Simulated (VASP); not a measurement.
# H on W(110): binding against coverage, part 9 of 10

Aim: adsorption energy and work function of H on W(110) from low coverage to a full layer.

VASP 6.6.1, plane waves and PAW; the level of theory is named at each step.

So far. Step 20 (The vacuum level with the adsorbate, coverage 1/9 …): The vacuum level lies 4.82 eV above the Fermi level at the upper face; both faces agree, as the slab has next to no dipole.

## Step 21: Relaxing the adsorbate, coverage 2/9, k-mesh 4×4×1

Level of this step: PBE; plane waves and PAW (W, H) (VASP).

System of this step: H2W27 (W(110)). The cell holds 29 atoms: 27 W and 2 H. Its edges and angles: a = 9.516 Å, b = 8.241 Å, c = 19.486 Å, α = 90.0°, β = 90.0°, γ = 54.7°. It derives from W. 2 H over hollow sites of a 3 x 3 cell of W(110). Vacuum lies along c.

Input file INCAR:

```
SYSTEM = H2W27
PREC = Normal
ENCUT = 320
EDIFF = 1E-05
NELM = 120
ISMEAR = 1
SIGMA = 0.15
LREAL = Auto
ALGO = Fast
GGA = PE
NBANDS = 104
LASPH = .TRUE.
LORBIT = 11
LWAVE = .FALSE.
LCHARG = .FALSE.
KPAR = 4
NCORE = 2
IBRION = 2
NSW = 45
ISIF = 2
EDIFFG = -0.03
POTIM = 0.4
MAXMIX = 40
IDIPOL = 3
LDIPOL = .TRUE.
DIPOL = 0.5 0.5 0.507
```

Input file POSCAR:

```
H2W27
1.0
    9.5161849146      0.0000000000      0.0000000000
    4.7580924573      6.7289588841      0.0000000000
    0.0000000000      0.0000000000     19.4859725894
W H
27 2
Selective dynamics
Direct
    0.0000000000      0.0000000000      0.3848922600  F F F
    0.3333333300      0.0000000000      0.3848922600  F F F
    0.6666666700      0.0000000000      0.3848922600  F F F
    0.0000000000      0.3333333300      0.3848922600  F F F
    0.3333333300      0.3333333300      0.3848922600  F F F
    0.6666666700      0.3333333300      0.3848922600  F F F
    0.0000000000      0.6666666700      0.3848922600  F F F
    0.3333333300      0.6666666700      0.3848922600  F F F
    0.6666666700      0.6666666700      0.3848922600  F F F
    0.8333333300      0.3333333300      0.4961985800  T T T
    0.1666666700      0.3333333300      0.4961985800  T T T
    0.5000000000      0.3333333300      0.4961985800  T T T
    0.8333333300      0.6666666700      0.4961985800  T T T
    0.1666666700      0.6666666700      0.4961985800  T T T
    0.5000000000      0.6666666700      0.4961985800  T T T
    0.8333333300      0.0000000000      0.4961985800  T T T
    0.1666666700      0.0000000000      0.4961985800  T T T
    0.5000000000      0.0000000000      0.4961985800  T T T
    0.0000000000      0.0000000000      0.6073994000  T T T
    0.3333333300      0.0000000000      0.6073994000  T T T
    0.6666666700      0.0000000000      0.6073994000  T T T
    0.0000000000      0.3333333300      0.6073994000  T T T
    0.3333333300      0.3333333300      0.6073994000  T T T
    0.6666666700      0.3333333300      0.6073994000  T T T
    0.0000000000      0.6666666700      0.6073994000  T T T
    0.3333333300      0.6666666700      0.6073994000  T T T
    0.6666666700      0.6666666700      0.6073994000  T T T
    0.1250000000      0.0833333300      0.6484545700  T T T
    0.4583333300      0.4166666700      0.6484545700  T T T
```

Input file KPOINTS:

```
Automatic mesh
0
Gamma
4 4 1
0 0 0
```

The projector-augmented-wave data sets are W and H (PBE family, release 64).

The run is started by

```
> mpirun -np 8 vasp_std
```

Log:

```text
[banner, memory and clock lines left out]
running    8 mpi-ranks, on    1 nodes
[...]
LDA part: xc-table for (Slater+PW92), standard interpolation
 POSCAR, INCAR and KPOINTS ok, starting setup
[...]
entering main loop
       N       E                     dE             d eps       ncg     rms          rms(c)
DAV:   1     0.689419789457E+03    0.68942E+03   -0.46504E+04  1456   0.847E+02
DAV:   2    -0.235769365136E+03   -0.92519E+03   -0.88417E+03  2064   0.216E+02
DAV:   3    -0.345145484326E+03   -0.10938E+03   -0.10523E+03  1760   0.753E+01
DAV:   4    -0.354017851694E+03   -0.88724E+01   -0.86647E+01  2472   0.180E+01
[...]
RMM:  49    -0.332539611812E+03   -0.23477E-04   -0.92666E-06   861   0.788E-03    0.790E-03
RMM:  50    -0.332539621871E+03   -0.10059E-04   -0.42730E-06   848   0.474E-03    0.341E-03
RMM:  51    -0.332539631019E+03   -0.91483E-05   -0.30038E-06   822   0.364E-03
   1 F= -.33253963E+03 E0= -.33255168E+03  d E =-.332540E+03
[... from here on, the cycles between the ionic steps are left out ...]
   2 F= -.33272180E+03 E0= -.33273291E+03  d E =-.182172E+00
   3 F= -.33274394E+03 E0= -.33275435E+03  d E =-.204308E+00
   4 F= -.33279573E+03 E0= -.33280605E+03  d E =-.517861E-01
   5 F= -.33284660E+03 E0= -.33285666E+03  d E =-.102664E+00
   6 F= -.33288706E+03 E0= -.33289669E+03  d E =-.404538E-01
   7 F= -.33289434E+03 E0= -.33290364E+03  d E =-.477342E-01
   8 F= -.33290999E+03 E0= -.33291914E+03  d E =-.156532E-01
   9 F= -.33291276E+03 E0= -.33292175E+03  d E =-.184203E-01
  10 F= -.33291695E+03 E0= -.33292631E+03  d E =-.418914E-02
  11 F= -.33291706E+03 E0= -.33292652E+03  d E =-.430674E-02
  12 F= -.33291810E+03 E0= -.33292780E+03  d E =-.103551E-02
  13 F= -.33291813E+03 E0= -.33292783E+03  d E =-.106172E-02
  14 F= -.33291838E+03 E0= -.33292804E+03  d E =-.255356E-03
 trial-energy change:   -0.000255  1 .order   -0.000281   -0.000488   -0.000074
 step:   2.2612(harm=  2.2612)  dis= 0.00270  next Energy=  -332.918414 (dE=-0.288E-03)
 reached required accuracy - stopping structural energy minimisation
```

Wall time 5.6 min (8 MPI ranks of Intel Xeon 6975P-C (Granite Rapids), shared host); peak memory 3.3 GiB.

Parts of OUTCAR (step 21):

```text
  Total      -42.0628147    -28.7356478     -1.9907465      0.0000000      0.3220263      0.0000000
  in kB      -54.0102365    -36.8976528     -2.5561934      0.0000000      0.4134938      0.0000000
  external PRESSURE =     -31.1546943 kB  Pullay stress =       0.0000000 kB

 POSITION                                       TOTAL-FORCE (eV/Angst)
 -----------------------------------------------------------------------------------
      0.00000      0.00000      7.50000         0.050958      0.004322     -0.074002
      3.17206      0.00000      7.50000        -0.050958      0.004322     -0.074002
      6.34412      0.00000      7.50000         0.000000     -0.004050      0.057424
      1.58603      2.24299      7.50000         0.000000      0.069155      0.063194
      4.75809      2.24299      7.50000         0.000490     -0.068096     -0.011901
      7.93015      2.24299      7.50000        -0.000490     -0.068096     -0.011901
      3.17206      4.48597      7.50000        -0.020872     -0.011171     -0.029020
      6.34412      4.48597      7.50000         0.000000     -0.000673      0.086555
      9.51618      4.48597      7.50000         0.020872     -0.011171     -0.029020
      9.51340      2.23744      9.66987         0.000948      0.006831     -0.001701
      3.17485      2.23744      9.66987        -0.000948      0.006831     -0.001701
      6.34412      2.23931      9.66912         0.000000      0.005824      0.003941
     11.10222      4.47991      9.66949         0.000000      0.003967      0.006901
      4.75629      4.48406      9.67279        -0.006186      0.008722     -0.007916
[...]
-----------------------------------------------------------------------------------
    total drift:                                0.000024     -0.017902     -0.038350

  FREE ENERGIE OF THE ION-ELECTRON SYSTEM (eV)
  ---------------------------------------------------
  free  energy   TOTEN  =      -332.9183818071 eV

  energy  without entropy=     -332.9473610391  energy(sigma->0) =     -332.92804155

[... 3 parts as in an earlier step ...]

[... 1 further part left out ...]
[key lines of the parts left out:]
E-fermi :  -0.3828
```

The run ended after 14 ionic steps, 0.379 eV below its first step, once the forces on the free atoms met EDIFFG = -0.03.

## Step 22: The vacuum level with the adsorbate, coverage 2/9, k-mesh 4×4×1

Input file INCAR:

```
SYSTEM = H2W27
PREC = Normal
ENCUT = 320
EDIFF = 1E-06
NELM = 120
ISMEAR = 1
SIGMA = 0.15
LREAL = Auto
ALGO = Fast
GGA = PE
NBANDS = 104
LASPH = .TRUE.
LORBIT = 11
LWAVE = .FALSE.
LCHARG = .FALSE.
KPAR = 4
NCORE = 2
IDIPOL = 3
LDIPOL = .TRUE.
DIPOL = 0.5 0.5 0.508
LVHAR = .TRUE.
LVACPOTAV = .TRUE.
```

Input file POSCAR:

```
H2W27
1.0
    9.5161849146      0.0000000000      0.0000000000
    4.7580924573      6.7289588841      0.0000000000
    0.0000000000      0.0000000000     19.4859725894
W H
27 2
Selective dynamics
Direct
    0.0000000000      0.0000000000      0.3848922600  F F F
    0.3333333300      0.0000000000      0.3848922600  F F F
    0.6666666700      0.0000000000      0.3848922600  F F F
    0.0000000000      0.3333333300      0.3848922600  F F F
    0.3333333300      0.3333333300      0.3848922600  F F F
    0.6666666700      0.3333333300      0.3848922600  F F F
    0.0000000000      0.6666666700      0.3848922600  F F F
    0.3333333300      0.6666666700      0.3848922600  F F F
    0.6666666700      0.6666666700      0.3848922600  F F F
    0.8334524839      0.3325089588      0.4962479167  T T T
    0.1673718873      0.3325089588      0.4962479167  T T T
    0.5002729150      0.3327875000      0.4962090607  T T T
    0.8337841673      0.6657649955      0.4962283836  T T T
    0.1666193104      0.6663831433      0.4963976188  T T T
    0.5003308863      0.6663831433      0.4963976188  T T T
    0.8340003042      0.9993184194      0.4962428765  T T T
    0.1669822606      0.9993688187      0.4963885469  T T T
    0.5000146064      0.9993184194      0.4962428765  T T T
    0.0002760334      0.9970236809      0.6088659860  T T T
    0.3360336157      0.9970236809      0.6088659860  T T T
    0.6695573272      0.9942186857      0.6073566355  T T T
    0.0000059874      0.3333213551      0.6080985723  T T T
    0.3335685253      0.3304961329      0.6087440516  T T T
    0.6692686718      0.3304961329      0.6087440516  T T T
    0.0003947077      0.6651382824      0.6076917101  T T T
    0.3345921668      0.6641489965      0.6078468043  T T T
    0.6678003498      0.6651382824      0.6076917101  T T T
    0.1185720605      0.0961892090      0.6637948908  T T T
    0.4528993462      0.4275346375      0.6635470017  T T T
```

KPOINTS is that of step 21.

The run is started by

```
> mpirun -np 8 vasp_std
```

Log:

```text
[... set-up lines as in an earlier step ...]
 entering main loop
       N       E                     dE             d eps       ncg     rms          rms(c)
DAV:   1     0.683521919298E+03    0.68352E+03   -0.46452E+04  1456   0.847E+02
DAV:   2    -0.236955364919E+03   -0.92048E+03   -0.88016E+03  2072   0.215E+02
DAV:   3    -0.345123878875E+03   -0.10817E+03   -0.10407E+03  1752   0.748E+01
DAV:   4    -0.354230220193E+03   -0.91063E+01   -0.88972E+01  2496   0.181E+01
[...]
RMM:  36    -0.332918395726E+03   -0.96249E-05   -0.45631E-05  2559   0.954E-03    0.817E-03
RMM:  37    -0.332918401264E+03   -0.55387E-05   -0.50653E-06  1408   0.434E-03    0.108E-02
RMM:  38    -0.332918402198E+03   -0.93385E-06   -0.13405E-06   933   0.277E-03
 [... a notice as in an earlier step ...]

   1 F= -.33291840E+03 E0= -.33292806E+03  d E =0.289687E-01
```

It took 83 s on 8 MPI ranks; peak memory 3 GiB.

OUTCAR, selected parts (step 22):

```text
  Total      -42.0649115    -28.7476293     -2.0072163      0.0000000      0.3222608      0.0000000
  in kB      -54.0129289    -36.9130375     -2.5773413      0.0000000      0.4137950      0.0000000
  external PRESSURE =     -31.1677692 kB  Pullay stress =       0.0000000 kB

 POSITION                                       TOTAL-FORCE (eV/Angst)
 -----------------------------------------------------------------------------------
      0.00000      0.00000      7.50000         0.051251      0.004255     -0.075068
      3.17206      0.00000      7.50000        -0.051251      0.004255     -0.075068
      6.34412      0.00000      7.50000        -0.000000     -0.003918      0.055724
      1.58603      2.24299      7.50000         0.000000      0.069059      0.061425
      4.75809      2.24299      7.50000         0.000873     -0.068155     -0.012839
      7.93015      2.24299      7.50000        -0.000873     -0.068155     -0.012839
      3.17206      4.48597      7.50000        -0.020919     -0.011365     -0.030129
      6.34412      4.48597      7.50000        -0.000000     -0.000917      0.085587
      9.51618      4.48597      7.50000         0.020919     -0.011365     -0.030129
      9.51340      2.23744      9.66987         0.000662      0.006809      0.000093
      3.17485      2.23744      9.66987        -0.000662      0.006809      0.000093
      6.34412      2.23931      9.66912        -0.000000      0.005335      0.002660
     11.10222      4.47991      9.66949        -0.000000      0.004241      0.007475
      4.75629      4.48406      9.67279        -0.005210      0.008416     -0.007435
[...]
-----------------------------------------------------------------------------------
    total drift:                                0.000024     -0.017411     -0.028719

  FREE ENERGIE OF THE ION-ELECTRON SYSTEM (eV)
  ---------------------------------------------------
  free  energy   TOTEN  =      -332.9184021982 eV

  energy  without entropy=     -332.9473708494  energy(sigma->0) =     -332.92805842

[... 2 parts as in an earlier step ...]

[... 1 further part left out ...]
[key lines of the parts left out:]
E-fermi :  -0.3818
```

At the end the adsorbate's closest contact with the slab is H-W at 1.93 Å, 1.59 Å to the side of the slab's atom, and its lowest atom lies 1.07 Å above the highest atom of the slab.

The vacuum level lies 4.77 eV above the Fermi level at the upper face; the two faces differ by 0.06 eV, the step that the slab's dipole of -0.020 e·Å makes.

The program found no field-free point at its default tolerance, but its printed level agrees with the flat part of the planar average.

## Step 23: Relaxing the adsorbate, coverage 3/9, k-mesh 4×4×1

System of this step: HW9 (W(110)). The cell holds 30 atoms: 27 W and 3 H. Cell: a = 9.516 Å, b = 8.241 Å, c = 19.486 Å, α = 90.0°, β = 90.0°, γ = 54.7°. It derives from W. 3 H over hollow sites of a 3 x 3 cell of W(110). Vacuum lies along c.

Input file INCAR:

```
SYSTEM = HW9
PREC = Normal
ENCUT = 320
EDIFF = 1E-05
NELM = 120
ISMEAR = 1
SIGMA = 0.15
LREAL = Auto
ALGO = Fast
GGA = PE
NBANDS = 104
LASPH = .TRUE.
LORBIT = 11
LWAVE = .FALSE.
LCHARG = .FALSE.
KPAR = 4
NCORE = 2
IBRION = 2
NSW = 45
ISIF = 2
EDIFFG = -0.03
POTIM = 0.4
MAXMIX = 40
IDIPOL = 3
LDIPOL = .TRUE.
DIPOL = 0.5 0.5 0.511
```

Input file POSCAR:

```
HW9
1.0
    9.5161849146      0.0000000000      0.0000000000
    4.7580924573      6.7289588841      0.0000000000
    0.0000000000      0.0000000000     19.4859725894
W H
27 3
Selective dynamics
Direct
    0.0000000000      0.0000000000      0.3848922600  F F F
    0.3333333300      0.0000000000      0.3848922600  F F F
    0.6666666700      0.0000000000      0.3848922600  F F F
    0.0000000000      0.3333333300      0.3848922600  F F F
    0.3333333300      0.3333333300      0.3848922600  F F F
    0.6666666700      0.3333333300      0.3848922600  F F F
    0.0000000000      0.6666666700      0.3848922600  F F F
    0.3333333300      0.6666666700      0.3848922600  F F F
    0.6666666700      0.6666666700      0.3848922600  F F F
    0.8333333300      0.3333333300      0.4961985800  T T T
    0.1666666700      0.3333333300      0.4961985800  T T T
    0.5000000000      0.3333333300      0.4961985800  T T T
    0.8333333300      0.6666666700      0.4961985800  T T T
    0.1666666700      0.6666666700      0.4961985800  T T T
    0.5000000000      0.6666666700      0.4961985800  T T T
    0.8333333300      0.0000000000      0.4961985800  T T T
    0.1666666700      0.0000000000      0.4961985800  T T T
    0.5000000000      0.0000000000      0.4961985800  T T T
    0.0000000000      0.0000000000      0.6073994000  T T T
    0.3333333300      0.0000000000      0.6073994000  T T T
    0.6666666700      0.0000000000      0.6073994000  T T T
    0.0000000000      0.3333333300      0.6073994000  T T T
    0.3333333300      0.3333333300      0.6073994000  T T T
    0.6666666700      0.3333333300      0.6073994000  T T T
    0.0000000000      0.6666666700      0.6073994000  T T T
    0.3333333300      0.6666666700      0.6073994000  T T T
    0.6666666700      0.6666666700      0.6073994000  T T T
    0.1250000000      0.0833333300      0.6484545700  T T T
    0.4583333300      0.4166666700      0.6484545700  T T T
    0.7916666700      0.7500000000      0.6484545700  T T T
```

KPOINTS is that of step 22.

The run is started by

```
> mpirun -np 8 vasp_std
```

Log:

```text
[banner, memory and clock lines left out]
running    8 mpi-ranks, on    1 nodes
[...]
LDA part: xc-table for (Slater+PW92), standard interpolation
 POSCAR, INCAR and KPOINTS ok, starting setup
[...]
entering main loop
       N       E                     dE             d eps       ncg     rms          rms(c)
DAV:   1     0.697607806226E+03    0.69761E+03   -0.46550E+04  1456   0.849E+02
DAV:   2    -0.239130848651E+03   -0.93674E+03   -0.89608E+03  2088   0.216E+02
DAV:   3    -0.349009834378E+03   -0.10988E+03   -0.10585E+03  1712   0.762E+01
DAV:   4    -0.358276848518E+03   -0.92670E+01   -0.90712E+01  2456   0.187E+01
[...]
RMM:  28    -0.336487004462E+03   -0.42328E-04   -0.14246E-05   873   0.728E-03    0.711E-03
RMM:  29    -0.336487015758E+03   -0.11296E-04   -0.74114E-06   836   0.572E-03    0.749E-03
RMM:  30    -0.336487017112E+03   -0.13544E-05   -0.27963E-06   796   0.390E-03
   1 F= -.33648702E+03 E0= -.33649528E+03  d E =-.336487E+03
[... from here on, the cycles between the ionic steps are left out ...]
   2 F= -.33674036E+03 E0= -.33674711E+03  d E =-.253342E+00
   3 F= -.33676598E+03 E0= -.33677178E+03  d E =-.278962E+00
   4 F= -.33685626E+03 E0= -.33686264E+03  d E =-.902811E-01
   5 F= -.33696150E+03 E0= -.33696925E+03  d E =-.195525E+00
   6 F= -.33701754E+03 E0= -.33702503E+03  d E =-.560317E-01
   7 F= -.33701807E+03 E0= -.33702551E+03  d E =-.565657E-01
   8 F= -.33703725E+03 E0= -.33704497E+03  d E =-.191823E-01
   9 F= -.33704372E+03 E0= -.33705177E+03  d E =-.256502E-01
  10 F= -.33705240E+03 E0= -.33706077E+03  d E =-.867663E-02
  11 F= -.33705243E+03 E0= -.33706082E+03  d E =-.871307E-02
  12 F= -.33705314E+03 E0= -.33706147E+03  d E =-.707269E-03
  13 F= -.33705316E+03 E0= -.33706149E+03  d E =-.722919E-03
[...]
reached required accuracy - stopping structural energy minimisation
```

It took 4.4 min on 8 MPI ranks; peak memory 3.3 GiB; 35 min of CPU time.

Parts of OUTCAR (step 23):

```text
  Total      -42.3430285    -27.6158029     -2.0995159      0.0000000      0.4782495      0.0000000
  in kB      -54.3700415    -35.4597298     -2.6958574      0.0000000      0.6140904      0.0000000
  external PRESSURE =     -30.8418762 kB  Pullay stress =       0.0000000 kB

 POSITION                                       TOTAL-FORCE (eV/Angst)
 -----------------------------------------------------------------------------------
      0.00000      0.00000      7.50000         0.014617     -0.034844     -0.044998
      3.17206      0.00000      7.50000        -0.014617     -0.034844     -0.044998
      6.34412      0.00000      7.50000        -0.000000      0.010090      0.094947
      1.58603      2.24299      7.50000        -0.000000      0.010090      0.094947
      4.75809      2.24299      7.50000         0.014617     -0.034844     -0.044998
      7.93015      2.24299      7.50000        -0.014617     -0.034844     -0.044998
      3.17206      4.48597      7.50000        -0.014617     -0.034844     -0.044998
      6.34412      4.48597      7.50000        -0.000000      0.010090      0.094947
      9.51618      4.48597      7.50000         0.014617     -0.034844     -0.044998
      9.51229      2.23720      9.67092        -0.001676      0.006831     -0.009649
      3.17595      2.23720      9.67092         0.001676      0.006831     -0.009649
      6.34412      2.23433      9.67131        -0.000000      0.026175     -0.003018
     11.10222      4.47731      9.67131        -0.000000      0.026175     -0.003018
      4.75420      4.48019      9.67092        -0.001676      0.006831     -0.009649
[...]
-----------------------------------------------------------------------------------
    total drift:                                0.000035     -0.006755     -0.025273

  FREE ENERGIE OF THE ION-ELECTRON SYSTEM (eV)
  ---------------------------------------------------
  free  energy   TOTEN  =      -337.0531555008 eV

  energy  without entropy=     -337.0781697015  energy(sigma->0) =     -337.06149357

[... 3 parts as in an earlier step ...]

[... 1 further part left out ...]
[key lines of the parts left out:]
E-fermi :  -0.3185
```

The run ended after 13 ionic steps, 0.566 eV below its first step, once the forces on the free atoms met EDIFFG = -0.03.

(Part 9 of 10 ends here.)

[Lines on the potential files, build, host, timing and source positions are cut from VASP's logs without a mark.]

[Logs are printed without paths, hosts, clocks, repeated set-up lines and the standing remarks that a program may print on its own settings, such as how far it seeks lower states.]

[Hosts, paths, dates, database ids (printed as entryN), source tags and the programs' standing remarks are cut or masked in the printed files.]

[Runs that stopped without an error message from VASP are left out.]

[In band tables of VASP the shares of atoms and orbitals are scaled to a sum of 1 inside the atoms' spheres.]
